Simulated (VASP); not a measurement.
Input:

```
Re
1.0
    1.38613    -2.40084     0.00000
    1.38613     2.40084     0.00000
    0.00000     0.00000     4.48563
Re
2
Direct
  0.33333   0.66667   0.25000
  0.66667   0.33333   0.75000
```

Level of theory: PBE GGA, VASP's PBE PAW potentials (set 64) (plane waves; VASP). Numerical set-up: 480 eV cut-off, 18×18×10 Γ-centred mesh, first-order Methfessel-Paxton smearing of 0.10 eV, potentials Re.

Each row applies one change to this cell, which was relaxed at other settings and keeps the small stress of the first row; at a fixed cut-off the stress holds a Pulay part, so it need not integrate to ΔE exactly. Stress is in GPa, positive when the cell is compressed.

```json
[
 {"change": "none", "ΔE (meV/atom)": "0.0", "σxx": "0.22", "σyy": "0.22", "σzz": "-0.31", "largest shear component, with its sign (GPa)": "0.00", "largest force (eV/Å)": "0.000"},
 {"change": "uniaxial strain of +0.5 % along x with the ions relaxed", "ΔE (meV/atom)": "0.6", "σxx": "-2.86", "σyy": "-1.09", "σzz": "-1.42", "largest shear component, with its sign (GPa)": "0.00", "largest force (eV/Å)": "0.000"},
 {"change": "uniaxial strain of -0.5 % along x with the ions relaxed", "ΔE (meV/atom)": "0.9", "σxx": "3.44", "σyy": "1.55", "σzz": "0.81", "largest shear component, with its sign (GPa)": "0.00", "largest force (eV/Å)": "0.000"},
 {"change": "uniaxial strain of -1.0 % along x with the ions relaxed", "ΔE (meV/atom)": "3.3", "σxx": "6.78", "σyy": "2.95", "σzz": "1.97", "largest shear component, with its sign (GPa)": "0.00", "largest force (eV/Å)": "0.000"},
 {"change": "uniaxial strain of +1.5 % along x with the ions relaxed", "ΔE (meV/atom)": "5.9", "σxx": "-8.45", "σyy": "-3.73", "σzz": "-3.65", "largest shear component, with its sign (GPa)": "0.00", "largest force (eV/Å)": "0.001"},
 {"change": "uniaxial strain of -1.5 % along x with the ions relaxed", "ΔE (meV/atom)": "7.3", "σxx": "10.23", "σyy": "4.42", "σzz": "3.15", "largest shear component, with its sign (GPa)": "0.00", "largest force (eV/Å)": "0.000"},
 {"change": "uniaxial strain of +2.0 % along x with the ions relaxed", "ΔE (meV/atom)": "10.4", "σxx": "-10.95", "σyy": "-5.04", "σzz": "-4.81", "largest shear component, with its sign (GPa)": "0.00", "largest force (eV/Å)": "0.002"},
 {"change": "uniaxial strain of -2.0 % along x with the ions relaxed", "ΔE (meV/atom)": "___", "σxx": "___", "σyy": "___", "σzz": "___", "largest shear component, with its sign (GPa)": "___", "largest force (eV/Å)": "___"},
 {"change": "uniaxial strain of +2.5 % along x with the ions relaxed", "ΔE (meV/atom)": "16.1", "σxx": "-13.30", "σyy": "-6.32", "σzz": "-5.97", "largest shear component, with its sign (GPa)": "0.00", "largest force (eV/Å)": "0.004"},
 {"change": "uniaxial strain of -2.5 % along x with the ions relaxed", "ΔE (meV/atom)": "20.3", "σxx": "17.72", "σyy": "7.38", "σzz": "5.55", "largest shear component, with its sign (GPa)": "0.00", "largest force (eV/Å)": "0.001"},
 {"change": "uniaxial strain of +3.0 % along x with the ions relaxed", "ΔE (meV/atom)": "___", "σxx": "___", "σyy": "___", "σzz": "___", "largest shear component, with its sign (GPa)": "___", "largest force (eV/Å)": "___"},
 {"change": "uniaxial strain of -3.0 % along x with the ions relaxed", "ΔE (meV/atom)": "29.6", "σxx": "21.77", "σyy": "8.88", "σzz": "6.78", "largest shear component, with its sign (GPa)": "0.00", "largest force (eV/Å)": "0.001"}
]
```

### Question
Some entries are withheld; supply them.

### Answer

- uniaxial strain of -2.0 % along x with the ions relaxed, ΔE (meV/atom): 13.0
- uniaxial strain of -2.0 % along x with the ions relaxed, σxx: 13.86
- uniaxial strain of -2.0 % along x with the ions relaxed, σyy: 5.91
- uniaxial strain of -2.0 % along x with the ions relaxed, σzz: 4.35
- uniaxial strain of -2.0 % along x with the ions relaxed, largest shear component, with its sign (GPa): 0.00
- uniaxial strain of -2.0 % along x with the ions relaxed, largest force (eV/Å): 0.003
- uniaxial strain of +3.0 % along x with the ions relaxed, ΔE (meV/atom): 22.8
- uniaxial strain of +3.0 % along x with the ions relaxed, σxx: -15.54
- uniaxial strain of +3.0 % along x with the ions relaxed, σyy: -7.56
- uniaxial strain of +3.0 % along x with the ions relaxed, σzz: -7.11
- uniaxial strain of +3.0 % along x with the ions relaxed, largest shear component, with its sign (GPa): 0.00
- uniaxial strain of +3.0 % along x with the ions relaxed, largest force (eV/Å): 0.001

Failed runs are left out, and for metals the shear rows, which the mesh's noise covers.

The largest forces are only what is left when the relaxation stops, below 0.005 eV/Å; their digits say nothing about the strain.

The compound is Re in the hcp structure.
